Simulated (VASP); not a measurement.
Calculation: PBE GGA, VASP's PBE PAW potentials (set 64) (plane waves; VASP 6.6.1).

Input for VASP

**KPOINTS**
```
Automatic
0
Gamma
7 5 1
```

### POSCAR
```
AuAl2(110) slab
1
    4.2825520718    -0.0000000000    -0.0000000000
   -0.0000000000     6.0564427748     0.0000000000
    0.0000000000     0.0000000000    32.2713142146
Al Au
16 8
Direct
  0.5000000000   0.2500000000   0.2677670000
  0.0000000000   0.2500000000   0.3341190000
  0.0000000000   0.7500000000   0.3341190000
  0.5000000000   0.7500000000   0.2677670000
  0.5000000000   0.2500000000   0.4004720000
  0.0000000000   0.2500000000   0.4668240000
  0.0000000000   0.7500000000   0.4668240000
  0.5000000000   0.7500000000   0.4004720000
  0.5000000000   0.2500000000   0.5331760000
  0.0000000000   0.2500000000   0.5995280000
  0.0000000000   0.7500000000   0.5995280000
  0.5000000000   0.7500000000   0.5331760000
  0.5000000000   0.2500000000   0.6658810000
  0.0000000000   0.2500000000   0.7322330000
  0.0000000000   0.7500000000   0.7322330000
  0.5000000000   0.7500000000   0.6658810000
  0.0000000000   0.0000000000   0.2677670000
  0.5000000000   0.5000000000   0.3341190000
  0.0000000000   0.0000000000   0.4004720000
  0.5000000000   0.5000000000   0.4668240000
  0.0000000000   0.0000000000   0.5331760000
  0.5000000000   0.5000000000   0.5995280000
  0.0000000000   0.0000000000   0.6658810000
  0.5000000000   0.5000000000   0.7322330000
```

### INCAR
```
# general
SYSTEM  = AuAl2(110) slab
PREC    = Normal
ENCUT   = 400
LREAL   = Auto
LASPH   = .True.

# electronic loop
EDIFF   = 1E-5
NELM    = 100
NELMIN  = 4
ALGO    = Normal
LMAXMIX = 6

# smearing
ISMEAR  = 1
SIGMA   = 0.1

# functional
GGA     = PE

# ions
IBRION  = 2
NSW     = 50
ISIF    = 2
EDIFFG  = -0.03

# output
LWAVE   = .True.
LCHARG  = .False.

# other
LDIPOL  = .True.
IDIPOL  = 3
DIPOL   = 0.5 0.5 0.5
```

POTCAR, in this order: Al Au (PBE.64 set). Program: vasp_std.

The resulting files:

OSZICAR:
```
       N       E                     dE             d eps       ncg     rms          rms(c)
DAV:   1     0.678540324351E+03    0.67854E+03   -0.46171E+04  1944   0.110E+03
DAV:   2    -0.433944817046E+02   -0.72193E+03   -0.68955E+03  2418   0.224E+02
DAV:   3    -0.100093774137E+03   -0.56699E+02   -0.55396E+02  2414   0.590E+01
DAV:   4    -0.102063384111E+03   -0.19696E+01   -0.19568E+01  2480   0.113E+01
DAV:   5    -0.102137614302E+03   -0.74230E-01   -0.74102E-01  2520   0.229E+00    0.240E+01
DAV:   6    -0.936795746138E+02    0.84580E+01   -0.68239E+01  2231   0.337E+01    0.110E+01
DAV:   7    -0.946888950743E+02   -0.10093E+01   -0.24440E+01  2197   0.235E+01    0.787E+00
DAV:   8    -0.930407325338E+02    0.16482E+01   -0.14146E+01  2280   0.174E+01    0.410E+00
DAV:   9    -0.926226707545E+02    0.41806E+00   -0.77520E+00  2283   0.997E+00    0.149E+00
DAV:  10    -0.925597506976E+02    0.62920E-01   -0.58137E-01  2221   0.286E+00    0.991E-01
DAV:  11    -0.925564240366E+02    0.33267E-02   -0.90564E-02  2472   0.104E+00    0.947E-01
DAV:  12    -0.925559772090E+02    0.44683E-03   -0.56794E-03  2368   0.290E-01    0.724E-01
DAV:  13    -0.925549508751E+02    0.10263E-02   -0.20314E-02  2127   0.439E-01    0.366E-01
DAV:  14    -0.925541282383E+02    0.82264E-03   -0.40997E-03  2111   0.264E-01    0.715E-02
DAV:  15    -0.925541121889E+02    0.16049E-04   -0.65292E-04  2448   0.794E-02    0.339E-02
DAV:  16    -0.925541345880E+02   -0.22399E-04   -0.15395E-04  2095   0.602E-02    0.259E-02
DAV:  17    -0.925542512024E+02   -0.11661E-03   -0.82647E-05  1871   0.224E-02    0.116E-02
DAV:  18    -0.925543933649E+02   -0.14216E-03   -0.40231E-05  1542   0.275E-02    0.953E-03
DAV:  19    -0.925544965521E+02   -0.10319E-03   -0.11371E-05  1407   0.167E-02    0.644E-03
DAV:  20    -0.925545876511E+02   -0.91099E-04   -0.16782E-05  1399   0.967E-03    0.242E-03
DAV:  21    -0.925546124094E+02   -0.24758E-04   -0.35832E-06  1359   0.555E-03    0.197E-03
DAV:  22    -0.925546326414E+02   -0.20232E-04   -0.15534E-06  1263   0.461E-03    0.131E-03
DAV:  23    -0.925546388092E+02   -0.61678E-05   -0.84928E-07  1223   0.270E-03
   1 F= -.92554639E+02 E0= -.92556975E+02  d E =-.925546E+02
       N       E                     dE             d eps       ncg     rms          rms(c)
DAV:   1    -0.925612758241E+02   -0.66432E-02   -0.12027E+00  1944   0.300E+00    0.102E-01
DAV:   2    -0.925625189542E+02   -0.12431E-02   -0.14218E-02  2294   0.465E-01    0.859E-02
DAV:   3    -0.925624106443E+02    0.10831E-03   -0.46945E-04  2350   0.801E-02    0.618E-02
DAV:   4    -0.925623237059E+02    0.86938E-04   -0.39207E-04  2246   0.614E-02    0.151E-02
DAV:   5    -0.925623268486E+02   -0.31428E-05   -0.14751E-04  1596   0.567E-02    0.116E-02
DAV:   6    -0.925623178278E+02    0.90208E-05   -0.46431E-05  1485   0.359E-02
   2 F= -.92562318E+02 E0= -.92564572E+02  d E =-.767902E-02
       N       E                     dE             d eps       ncg     rms          rms(c)
DAV:   1    -0.925586461347E+02    0.36807E-02   -0.10824E+01  1944   0.900E+00    0.309E-01
DAV:   2    -0.925698607890E+02   -0.11215E-01   -0.12891E-01  2294   0.140E+00    0.258E-01
DAV:   3    -0.925688780325E+02    0.98276E-03   -0.42780E-03  2358   0.243E-01    0.185E-01
DAV:   4    -0.925680856544E+02    0.79238E-03   -0.36205E-03  2246   0.194E-01    0.486E-02
DAV:   5    -0.925680851064E+02    0.54799E-06   -0.18019E-03  2113   0.200E-01    0.381E-02
DAV:   6    -0.925679771235E+02    0.10798E-03   -0.48680E-04  2212   0.117E-01    0.200E-02
DAV:   7    -0.925679792522E+02   -0.21286E-05   -0.78229E-05  2037   0.244E-02
   3 F= -.92567979E+02 E0= -.92569944E+02  d E =-.133404E-01
       N       E                     dE             d eps       ncg     rms          rms(c)
DAV:   1    -0.925683093022E+02   -0.33218E-03   -0.73295E-01  1944   0.234E+00    0.796E-02
DAV:   2    -0.925690498835E+02   -0.74058E-03   -0.85561E-03  2286   0.362E-01    0.677E-02
DAV:   3    -0.925689781534E+02    0.71730E-04   -0.29398E-04  2390   0.661E-02    0.488E-02
DAV:   4    -0.925689446860E+02    0.33467E-04   -0.32670E-04  2157   0.683E-02    0.191E-02
DAV:   5    -0.925689188062E+02    0.25880E-04   -0.25112E-04  1936   0.770E-02    0.980E-03
DAV:   6    -0.925689143993E+02    0.44069E-05   -0.29766E-05  1484   0.282E-02
   4 F= -.92568914E+02 E0= -.92570958E+02  d E =-.142756E-01
       N       E                     dE             d eps       ncg     rms          rms(c)
DAV:   1    -0.925707343426E+02   -0.18155E-02   -0.45321E-01  1945   0.191E+00    0.712E-02
DAV:   2    -0.925711709607E+02   -0.43662E-03   -0.54362E-03  2260   0.292E-01    0.551E-02
DAV:   3    -0.925711184877E+02    0.52473E-04   -0.20444E-04  2407   0.555E-02    0.349E-02
DAV:   4    -0.925711048238E+02    0.13664E-04   -0.15527E-04  2188   0.506E-02    0.139E-02
DAV:   5    -0.925710948923E+02    0.99315E-05   -0.11649E-04  1424   0.538E-02    0.666E-03
DAV:   6    -0.925710920633E+02    0.28290E-05   -0.17809E-05  1396   0.211E-02
   5 F= -.92571092E+02 E0= -.92573119E+02  d E =-.217766E-02
       N       E                     dE             d eps       ncg     rms          rms(c)
DAV:   1    -0.925713522901E+02   -0.25740E-03   -0.10940E+00  1946   0.297E+00    0.112E-01
DAV:   2    -0.925724123141E+02   -0.10600E-02   -0.13166E-02  2263   0.453E-01    0.860E-02
DAV:   3    -0.925722855255E+02    0.12679E-03   -0.49575E-04  2415   0.821E-02    0.538E-02
DAV:   4    -0.925722305845E+02    0.54941E-04   -0.23761E-04  2277   0.543E-02    0.157E-02
DAV:   5    -0.925722328727E+02   -0.22882E-05   -0.12247E-04  1522   0.549E-02    0.991E-03
DAV:   6    -0.925722243794E+02    0.84933E-05   -0.42854E-05  1493   0.332E-02
   6 F= -.92572224E+02 E0= -.92574231E+02  d E =-.330998E-02
       N       E                     dE             d eps       ncg     rms          rms(c)
DAV:   1    -0.925728956676E+02   -0.66279E-03   -0.38971E-01  1944   0.175E+00    0.612E-02
DAV:   2    -0.925732733035E+02   -0.37764E-03   -0.45230E-03  2262   0.268E-01    0.509E-02
DAV:   3    -0.925732313536E+02    0.41950E-04   -0.19950E-04  2279   0.664E-02    0.348E-02
DAV:   4    -0.925732284645E+02    0.28892E-05   -0.25085E-04  2130   0.667E-02    0.203E-02
DAV:   5    -0.925732007337E+02    0.27731E-04   -0.15641E-04  1654   0.623E-02    0.531E-03
DAV:   6    -0.925732011153E+02   -0.38160E-06   -0.18762E-05  1450   0.176E-02
   7 F= -.92573201E+02 E0= -.92575188E+02  d E =-.976736E-03
```

### OUTCAR
```
------------------------ aborting loop because EDIFF is reached ----------------------------------------
  FORCE on cell =-STRESS in cart. coord.  units (eV):
  Direction    XX          YY          ZZ          XY          YZ          ZX
  --------------------------------------------------------------------------------------
  Total       -3.7485615     -3.8296069     -1.0938064      0.0000000      0.0000000      0.0000000
  in kB       -7.1752708     -7.3304032     -2.0936983      0.0000000      0.0000000      0.0000000
  external PRESSURE =      -5.5331241 kB  Pullay stress =       0.0000000 kB
  volume of cell :      837.02
      direct lattice vectors                 reciprocal lattice vectors
     4.282552072  0.000000000  0.000000000     0.233505625  0.000000000  0.000000000
     0.000000000  6.056442775  0.000000000     0.000000000  0.165113423  0.000000000
     0.000000000  0.000000000 32.271314215     0.000000000  0.000000000  0.030987272
 POSITION                                       TOTAL-FORCE (eV/Angst)
 -----------------------------------------------------------------------------------
      2.14128      1.52681      8.62583         0.000000      0.016336      0.007096
      0.00000      1.52773     10.78203         0.000000     -0.021934      0.013930
      4.28255      4.52871     10.78203         0.000000      0.021934      0.013930
      2.14128      4.52964      8.62583         0.000000     -0.016336      0.007096
      2.14128      1.49036     12.93980         0.000000      0.006997      0.004361
      4.28255      1.51833     15.07094         0.000000      0.005028      0.007000
      0.00000      4.53811     15.07094        -0.000000     -0.005028      0.007000
      2.14128      4.56609     12.93980         0.000000     -0.006997      0.004361
      2.14128      1.50989     17.20038         0.000000     -0.005028     -0.007000
      0.00000      1.53787     19.33151         0.000000     -0.006997     -0.004361
      4.28255      4.51858     19.33151         0.000000      0.006997     -0.004361
      2.14128      4.54655     17.20038        -0.000000      0.005028     -0.007000
      2.14128      1.50049     21.48929        -0.000000      0.021934     -0.013930
      0.00000      1.50141     23.64548         0.000000     -0.016336     -0.007096
      4.28255      4.55503     23.64548         0.000000      0.016336     -0.007096
      2.14128      4.55595     21.48929         0.000000     -0.021934     -0.013930
      4.28255      0.00000      8.67471         0.000000      0.000000      0.013325
      2.14128      3.02822     10.80863         0.000000      0.000000      0.010618
      4.28255      0.00000     12.91449         0.000000      0.000000     -0.001860
      2.14128      3.02822     15.06034         0.000000      0.000000      0.014933
      4.28255      0.00000     17.21097         0.000000      0.000000     -0.014933
      2.14128      3.02822     19.35683         0.000000      0.000000      0.001860
      4.28255      0.00000     21.46268         0.000000      0.000000     -0.010618
      2.14128      3.02822     23.59660         0.000000      0.000000     -0.013325
 -----------------------------------------------------------------------------------
    total drift:                                0.000000     -0.000000      0.000000
  FREE ENERGIE OF THE ION-ELECTRON SYSTEM (eV)
  ---------------------------------------------------
  free  energy   TOTEN  =       -92.5732011153 eV

  energy  without entropy=      -92.5791603171  energy(sigma->0) =      -92.57518752

 reached required accuracy - stopping structural energy minimisation
```
(Selected blocks of OUTCAR.)

File CONTCAR:
```
AuAl2(110) slab
   1.00000000000000
     4.2825520717999996    0.0000000000000000    0.0000000000000000
     0.0000000000000000    6.0564427747999998    0.0000000000000000
     0.0000000000000000    0.0000000000000000   32.2713142145999967
  Al              Au
    16     8
Direct
     0.5000000000000000    0.2520962630358113    0.2672910596593875
     0.0000000000000000    0.2522484268209819    0.3341056407837574
     1.0000000000000000    0.7477515731790180    0.3341056407837574
     0.5000000000000000    0.7479037369641889    0.2672910596593875
     0.5000000000000000    0.2460777488260676    0.4009692332575302
     1.0000000000000000    0.2506972251712855    0.4670072826191106
     0.0000000000000000    0.7493027748287144    0.4670072826191106
     0.5000000000000000    0.7539222511739324    0.4009692332575302
     0.5000000000000000    0.2493027748287145    0.5329927173808894
     0.0000000000000000    0.2539222511739324    0.5990307667424699
     1.0000000000000000    0.7460777488260676    0.5990307667424699
     0.5000000000000000    0.7506972251712856    0.5329927173808894
     0.5000000000000000    0.2477515731790181    0.6658943592162427
     0.0000000000000000    0.2479037369641888    0.7327089403406124
     1.0000000000000000    0.7520962630358111    0.7327089403406124
     0.5000000000000000    0.7522484268209820    0.6658943592162427
     1.0000000000000000    0.0000000000000000    0.2688056537306967
     0.5000000000000000    0.5000000000000000    0.3349300814971263
     1.0000000000000000    0.0000000000000000    0.4001846888713389
     0.5000000000000000    0.5000000000000000    0.4666789893204080
     1.0000000000000000    0.0000000000000000    0.5333210106795919
     0.5000000000000000    0.5000000000000000    0.5998153111286612
     1.0000000000000000    0.0000000000000000    0.6650699185028737
     0.5000000000000000    0.5000000000000000    0.7311943462693032
```

### OUTCAR
```
 val. band max:        1.8301552811   @ k =   0.4286   0.0000   0.0000

 cond. band min:       1.9180638149   @ k =   0.0000   0.4000   0.0000


 Fermi energy:         1.9150232077

 k-point     1 :       0.0000    0.0000    0.0000
  band No.  band energies     occupation
      1      -8.3686      2.00000
      2      -8.0279      2.00000
      3      -7.4504      2.00000
      4      -6.7358      2.00000
      5      -5.9963      2.00000
      6      -5.4515      2.00000
      7      -5.2829      2.00000
      8      -5.2572      2.00000
      9      -4.9300      2.00000
     10      -4.9066      2.00000
     11      -4.8955      2.00000
     12      -4.7593      2.00000
     13      -4.7585      2.00000
     14      -4.6092      2.00000
     15      -4.5923      2.00000
     16      -4.5518      2.00000
     17      -4.5323      2.00000
     18      -4.5281      2.00000
     19      -4.4769      2.00000
     20      -4.4491      2.00000
     21      -4.3385      2.00000
     22      -4.3259      2.00000
     23      -4.3166      2.00000
     24      -4.2317      2.00000
     25      -4.1473      2.00000
     26      -4.0561      2.00000
     27      -3.9941      2.00000
     28      -3.9881      2.00000
     29      -3.8468      2.00000
     30      -3.7421      2.00000
     31      -3.7321      2.00000
     32      -3.6957      2.00000
     33      -3.6718      2.00000
     34      -3.6474      2.00000
     35      -3.6463      2.00000
     36      -3.6278      2.00000
     37      -3.6119      2.00000
     38      -3.5917      2.00000
     39      -3.5817      2.00000
     40      -3.5531      2.00000
     41      -3.4363      2.00000
     42      -3.4252      2.00000
     43      -3.1712      2.00000
     44      -3.1346      2.00000
     45      -3.1278      2.00000
     46      -3.0816      2.00000
     47      -3.0562      2.00000
     48      -3.0519      2.00000
     49      -2.9998      2.00000
     50      -2.6562      2.00000
     51      -1.9944      2.00000
...
```

Unless said otherwise, spin-orbit coupling is left out, though it shifts the bands of the heavy elements here.

The cell is a thin slab with vacuum, built from AuAl2 (fluorite): (110) face.
